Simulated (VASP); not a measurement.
All values below come from PBEsol GGA, VASP's PBE PAW potentials (set 64) (plane waves; VASP).

A VASP calculation is set up with these files.

POSCAR:
```
HgSe
1.0
  0.0000000000   2.7948741363   2.7948741363
  2.7948741363   0.0000000000   2.7948741363
  2.7948741363   2.7948741363   0.0000000000
Hg Se
1 1
Cartesian
  5.5897482726   5.5897482726   5.5897482726
  1.3974370681   1.3974370681   1.3974370681
```

KPOINTS:
```
Automatic mesh
0
Gamma
11 11 11
0 0 0
```

INCAR:
```
LASPH  =  T
NSW  =  40   # most ionic steps
LCHARG  =  F
NELM  =  100   # most electronic steps
EDIFFG  =  -0.02   # ionic stop
ISIF  =  3   # ions, shape and volume
ISMEAR  =  1   # Methfessel-Paxton
ENCUT  =  500
LWAVE  =  F
SIGMA  =  0.1   # width (eV)
GGA  =  PS
EDIFF  =  1E-6   # SCF stop (eV)
IBRION  =  2
LMAXMIX  =  6   # l cut-off of mixed one-centre charges
SYSTEM  =  HgSe
LREAL  =  F
PSTRESS  =  300   # kbar
PREC  =  Accurate
ALGO  =  Normal   # blocked Davidson
```

POTCAR, in this order: Hg Se (PBE.64 set). Program: vasp_std.

The resulting files:

File OSZICAR:
```
       N       E                     dE             d eps       ncg     rms          rms(c)
DAV:   1     0.115399353834E+03    0.11540E+03   -0.90146E+03  1488   0.124E+03
DAV:   2    -0.144946769630E+00   -0.11554E+03   -0.11027E+03  1636   0.291E+02
DAV:   3    -0.416089732065E+01   -0.40160E+01   -0.39912E+01  1761   0.565E+01
DAV:   4    -0.417906543187E+01   -0.18168E-01   -0.18166E-01  1596   0.379E+00
DAV:   5    -0.417914613996E+01   -0.80708E-04   -0.80708E-04  1751   0.242E-01    0.157E+01
DAV:   6    -0.383056855239E+01    0.34858E+00   -0.66578E-01  1761   0.140E+01    0.108E+01
DAV:   7    -0.380383536710E+01    0.26733E-01   -0.25113E-01  1551   0.465E+00    0.289E+00
DAV:   8    -0.379896349444E+01    0.48719E-02   -0.42457E-02  1566   0.323E+00    0.317E-01
DAV:   9    -0.379864256613E+01    0.32093E-03   -0.35186E-03  1596   0.867E-01    0.120E-01
DAV:  10    -0.379863524932E+01    0.73168E-05   -0.12677E-04  1636   0.136E-01    0.287E-02
DAV:  11    -0.379863978990E+01   -0.45406E-05   -0.20821E-05  1561   0.583E-02    0.779E-03
DAV:  12    -0.379863923520E+01    0.55470E-06   -0.47768E-06  1616   0.383E-02
   1 F= 0.43771075E+01 E0= 0.43770706E+01  d E =0.437711E+01
```

File OUTCAR:
```
------------------------ aborting loop because EDIFF is reached ----------------------------------------
  FORCE on cell =-STRESS in cart. coord.  units (eV):
  Direction    XX          YY          ZZ          XY          YZ          ZX
  --------------------------------------------------------------------------------------
  Total        8.1471955      8.1471955      8.1471955     -0.0000000     -0.0000000      0.0000000
  in kB      298.9523405    298.9523405    298.9523405     -0.0000000     -0.0000000      0.0000000
  external PRESSURE =      -1.0476595 kB  Pullay stress =     300.0000000 kB
  volume of cell :       43.66
      direct lattice vectors                 reciprocal lattice vectors
     0.000000000  2.794874136  2.794874136    -0.178898933  0.178898933  0.178898933
     2.794874136  0.000000000  2.794874136     0.178898933 -0.178898933  0.178898933
     2.794874136  2.794874136  0.000000000     0.178898933  0.178898933 -0.178898933
  FREE ENERGIE OF THE ION-ELECTRON SYSTEM (eV)
  ---------------------------------------------------
  free  energy   TOTEN  =        -3.7986392352 eV

  energy  without entropy=       -3.7987501191  energy(sigma->0) =       -3.79867620
  enthalpy is  TOTEN    =         4.3771075494 eV   P V=        8.1757467846

 reached required accuracy - stopping structural energy minimisation
```
(Selected blocks of OUTCAR.)

The compound is HgSe in the zinc blende structure. It was relaxed first under an external pressure of 30 GPa.
